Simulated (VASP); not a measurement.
Computed with exact exchange on PBE orbitals, VASP's PBE PAW potentials (set 64) (plane waves; VASP).

VASP input:

File KPOINTS:
```
Automatic mesh
0
Gamma
6 6 2
0 0 0
```

INCAR:
```
AEXX  =  1.0
AGGAC  =  0.0
ALDAC  =  0.0
ALGO  =  Eigenval
EDIFF  =  1E-8
ENCUT  =  500
GGA  =  PE
ISMEAR  =  -1
ISYM  =  3
LASPH  =  .True.
LCHARG  =  .False.
LHFCALC  =  .True.
LREAL  =  .False.
LWAVE  =  .False.
NELM  =  1
PREC  =  Normal
PRECFOCK  =  Normal
SIGMA  =  0.1
SYSTEM  =  C
```

### POSCAR
```
C
1.0
  1.2300000000  -2.1304220000   0.0000000000
  1.2300000000   2.1304220000   0.0000000000
  0.0000000000   0.0000000000   6.0390000000
C
4
Cartesian
  0.0000000000   0.0000000000   1.5097500000
  0.0000000000   0.0000000000   4.5292500000
  1.2300000000   0.7101420869   1.5097500000
  1.2300000000  -0.7101420869   4.5292500000
```

POTCAR, in this order: C_GW_new (PBE.64 set). Program: vasp_std. Read from the step before: WAVECAR.

The run wrote:

File OSZICAR:
```
       N       E                     dE             d eps       ncg     rms          rms(c)
EIG:   1    -0.606592918079E+02   -0.60659E+02    0.00000E+00     0   0.000E+00
   1 F= -.60659292E+02 E0= -.60648110E+02  d E =-.223628E-01
```

### OUTCAR
```
------------------------ aborting loop because EDIFF is reached ----------------------------------------
  volume of cell :       31.65
      direct lattice vectors                 reciprocal lattice vectors
     1.230000000 -2.130422000  0.000000000     0.406504065 -0.234695286  0.000000000
     1.230000000  2.130422000  0.000000000     0.406504065  0.234695286  0.000000000
     0.000000000  0.000000000  6.039000000     0.000000000  0.000000000  0.165590330
 POSITION                                       TOTAL-FORCE (eV/Angst)
 -----------------------------------------------------------------------------------
      0.00000      0.00000      1.50975         0.000000     -0.000000     -0.000000
      0.00000      0.00000      4.52925         0.000000      0.000000     -0.000000
      1.23000      0.71014      1.50975         0.000000      0.000000      0.000000
      1.23000     -0.71014      4.52925        -0.000000     -0.000000      0.000000
 -----------------------------------------------------------------------------------
    total drift:                               -0.000002      0.000001     -0.000000
  FREE ENERGIE OF THE ION-ELECTRON SYSTEM (eV)
  ---------------------------------------------------
  free  energy   TOTEN  =       -60.6592918079 eV

  energy  without entropy=      -60.6369289973  energy(sigma->0) =      -60.64811040

  exchange ACFDT corr.  =        -0.14458716  see jH, gK, PRB 81, 115126
```
(Selected blocks of OUTCAR.)

OUTCAR:
```
 val. band max:        8.7332568350   @ k =   0.3333   0.3333   0.0000

 cond. band min:       9.3910511395   @ k =   0.3333   0.3333   0.5000


 Fermi energy:         7.7855825629

 k-point     1 :       0.0000    0.0000    0.0000
  band No.  band energies     occupation
      1     -22.3094      2.00000
      2     -21.4879      2.00000
      3      -7.0794      2.00000
      4      -2.4703      2.00000
      5       0.9359      2.00000
      6       0.9361      2.00000
      7       1.0067      2.00000
      8       1.0069      2.00000
      9      17.7290      0.00000
     10      23.0592      0.00000
     11      23.0693      0.00000
     12      23.2435      0.00000

 k-point     2 :       0.1667    0.0000    0.0000
  band No.  band energies     occupation
      1     -21.3994      2.00000
      2     -20.6052      2.00000
      3      -5.8728      2.00000
      4      -2.2358      2.00000
      5      -2.0246      2.00000
      6      -1.3373      2.00000
      7      -0.5823      2.00000
      8      -0.4367      2.00000
      9      18.6269      0.00000
     10      22.7285      0.00000
     11      23.2164      0.00000
     12      25.2770      0.00000

 k-point     3 :       0.3333    0.0000    0.0000
  band No.  band energies     occupation
      1     -18.7107      2.00000
      2     -17.9981      2.00000
      3      -8.3237      2.00000
      4      -7.9119      2.00000
      5      -2.2490      2.00000
      6      -2.7998      2.00000
      7      -2.6117      2.00000
      8       1.9388      2.00000
      9      17.9732      0.00000
     10      20.5886      0.00000
     11      21.6115      0.00000
     12      22.2110      0.00000

 k-point     4 :       0.5000    0.0000    0.0000
  band No.  band energies     occupation
      1     -15.0665      2.00000
      2     -14.7390      2.00000
      3     -13.0268      2.00000
      4     -12.7904      2.00000
      5      -3.6750      2.00000
      6      -3.4770      2.00000
...
```

This step gives the exact-exchange energy only, with no correlation energy. The printed band edges don't mean a gap: at k = (0.3333, 0.3333, 0), bands 8 and 9 are degenerate at 8.733 eV and both partly filled, so the run is metallic.

The compound is C in the graphite structure. This cell is one point of a scan of the layer spacing, with c at 0.9 of its reference value and a held fixed. The k-mesh is coarse (spacing up to 0.52 per Å, 2π included), so the numbers may not be converged in it.
